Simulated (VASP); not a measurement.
Output of a VASP run:

OSZICAR:
```
       N       E                     dE             d eps       ncg     rms          rms(c)
DAV:   1     0.977316761992E+02    0.97732E+02   -0.77490E+03  1944   0.102E+03
DAV:   2    -0.157895712325E+01   -0.99311E+02   -0.94852E+02  2147   0.262E+02
DAV:   3    -0.565940594244E+01   -0.40804E+01   -0.40638E+01  2207   0.546E+01
DAV:   4    -0.568960931471E+01   -0.30203E-01   -0.30199E-01  2132   0.491E+00
DAV:   5    -0.569003265909E+01   -0.42334E-03   -0.42334E-03  2222   0.565E-01    0.104E+01
DAV:   6    -0.529284489121E+01    0.39719E+00   -0.86358E-01  2773   0.149E+01    0.790E+00
DAV:   7    -0.528222140582E+01    0.10623E-01   -0.16175E-01  1912   0.343E+00    0.345E+00
DAV:   8    -0.527872318105E+01    0.34982E-02   -0.20088E-02  2067   0.208E+00    0.241E-01
DAV:   9    -0.527833733876E+01    0.38584E-03   -0.23963E-03  2167   0.836E-01    0.652E-02
DAV:  10    -0.527835506294E+01   -0.17724E-04   -0.19509E-04  2052   0.146E-01    0.637E-02
DAV:  11    -0.527835722130E+01   -0.21584E-05   -0.74422E-06  2237   0.224E-02    0.550E-02
DAV:  12    -0.527836406397E+01   -0.68427E-05   -0.16389E-05  1912   0.530E-02    0.267E-02
DAV:  13    -0.527836300493E+01    0.10590E-05   -0.57948E-06  2102   0.182E-02    0.124E-02
DAV:  14    -0.527836302125E+01   -0.16323E-07   -0.35799E-07  2012   0.585E-03
   1 F= -.52783630E+01 E0= -.52783630E+01  d E =0.000000E+00
```

**OUTCAR**
```
------------------------ aborting loop because EDIFF is reached ----------------------------------------
  FORCE on cell =-STRESS in cart. coord.  units (eV):
  Direction    XX          YY          ZZ          XY          YZ          ZX
  --------------------------------------------------------------------------------------
  Total       -0.0031677     -0.0031677     -0.0031677      0.0000000      0.0000000      0.0000000
  in kB       -0.0994624     -0.0994624     -0.0994624      0.0000000      0.0000000      0.0000000
  external PRESSURE =      -0.0994624 kB  Pullay stress =       0.0000000 kB
  volume of cell :       51.03
      direct lattice vectors                 reciprocal lattice vectors
     0.000000000  2.943895955  2.943895955    -0.169842959  0.169842959  0.169842959
     2.943895955  0.000000000  2.943895955     0.169842959 -0.169842959  0.169842959
     2.943895955  2.943895955  0.000000000     0.169842959  0.169842959 -0.169842959
  FREE ENERGIE OF THE ION-ELECTRON SYSTEM (eV)
  ---------------------------------------------------
  free  energy   TOTEN  =        -5.2783630213 eV

  energy  without entropy=       -5.2783630213  energy(sigma->0) =       -5.27836302

 total charge

# of ion       s       p       d       tot
------------------------------------------
    1        0.681   0.416   9.393  10.490
    2        1.338   2.289   0.000   3.627
--------------------------------------------------
tot          2.019   2.706   9.393  14.117
```
(Selected blocks of OUTCAR.)

POSCAR:
```
HgS
1
    0.0000000000     2.9438959546     2.9438959546
    2.9438959546     0.0000000000     2.9438959546
    2.9438959546     2.9438959546     0.0000000000
Hg S
1 1
Direct
  0.0000000000   0.0000000000   0.0000000000
  0.2500000000   0.2500000000   0.2500000000
```

Write an INCAR and KPOINTS that could have produced this output.

Several could match; the one computed here: the input of the run itself, PBEsol GGA, plane waves, VASP's PBE PAW potentials (set 64).

**INCAR**
```
# general
SYSTEM  = HgS
PREC    = Accurate
ENCUT   = 400
LREAL   = F
LASPH   = T

# electronic loop
EDIFF   = 1E-7
NELM    = 100
ALGO    = Normal
LMAXMIX = 6

# smearing
ISMEAR  = -5

# functional
GGA     = PS

# ions
ISIF    = 2

# output
LWAVE   = F
LCHARG  = T
LORBIT  = 11
NEDOS   = 601
```

### KPOINTS
```
kpoints
0
Gamma
12 12 12
```

POTCAR, in this order: Hg S (PBE.64 set). Program: vasp_std.

For a metal the tetrahedron method with Blöchl corrections gives inexact stress and forces.

The structure was generated: HgS was put into the zinc blende type (F-43m), which need not be its known phase. It was relaxed first, which changed the volume by +24 %.
